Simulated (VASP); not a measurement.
A convergence study with VASP on Tc (space group no. 194 when undisturbed): a few settings are varied, all else stays as given below, so the limit is that of these other settings. One atom is moved off its site, so that forces are finite.

```yaml
crystal:
  lattice:
    - [1.36315, -2.36104, 0.00000]
    - [1.36315, 2.36104, 0.00000]
    - [0.00000, 0.00000, 4.36805]
  atoms:
    - { symbol: Tc, position: [0.33333, 0.66667, 0.26145] }
    - { symbol: Tc, position: [0.66667, 0.33333, 0.75000] }
```

Calculation: PBEsol GGA, VASP's PBE PAW potentials (set 64) (plane waves; VASP). The last row used: 300 eV cut-off, 14×14×8 Γ-centred mesh, Gaussian smearing of 0.10 eV, potentials Tc_pv.

```
setting        pressure (GPa)  largest force (eV/Å)  irreducible k-points
-------------  --------------  --------------------  --------------------
EDIFF = 1E-01           -2.48                 0.074                   168
EDIFF = 1E-02           -3.84                 0.075                   168
EDIFF = 1E-03           -3.97                 0.078                   168
EDIFF = 1E-04           -3.36                 0.077                   168
EDIFF = 1E-05           -3.36                 0.077                   168
EDIFF = 1E-06           -3.16                 0.077                   168
EDIFF = 1E-07           -3.16                 0.077                   168
EDIFF = 1E-08           -3.15                 0.077                   168
EDIFF = 1E-10           -3.15                 0.077                   168
```

At the loosest thresholds the runs stop short of self-consistency, so their pressures scatter to both sides of the settled value. The pressure settles only from EDIFF = 1E-06 on, the largest force already from 1E-04.

Left out are rungs that failed or repeat a setting and relaxations that didn't move; long series are thinned to 24 rows.

The structure is a typed Tc crystal (space group no. 194). The cell was not relaxed at this level, it is distorted from the ideal structure.
